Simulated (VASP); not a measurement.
Band gaps of PbI2 (1T layered) from VASP (PAW), without and with spin-orbit coupling. Semilocal levels are at their own relaxed cell, hybrids and mBJ at PBE's; 0.00 means no gap at that level.   Unless said otherwise, spin-orbit coupling is left out, though it shifts the bands of the heavy elements here. Without a dispersion term in the relaxation, distances and binding between the weakly bound layers, chains or molecules are unreliable, and so is what depends on them.

The cell of the LDA run:

Space group P-3m1 (No. 164); a = 4.462 Å, b = 4.462 Å, c = 6.816 Å, α = 90.00°, β = 90.00°, γ = 120.00°

| atom | site | symmetry | x | y | z |
|---|---|---|---|---|---|
| Pb | 1a | -3m. | 0.0000 | 0.0000 | 0.0000 |
| I | 2d | 3m. | 0.3333 | 0.6667 | 0.2745 |

```tsv
level	gap without SOC (eV)	gap with SOC (eV)	shift (eV)
LDA	1.91	…	…
PBEsol	2.14	…	…
```

Problem. Some entries are withheld; supply them.

Solution. 
- LDA, gap with SOC (eV): 1.25
- LDA, shift (eV): -0.66
- PBEsol, gap with SOC (eV): 1.49
- PBEsol, shift (eV): -0.65

Only levels that ran to the end are used. Left out are those held back, those with too coarse a band path, GW runs whose mesh misses a band edge, hybrids' fits of cells that aren't cubic and levels without matching references; a question may draw on a part of the rest.

The compound is PbI2 in the 1T layered structure.
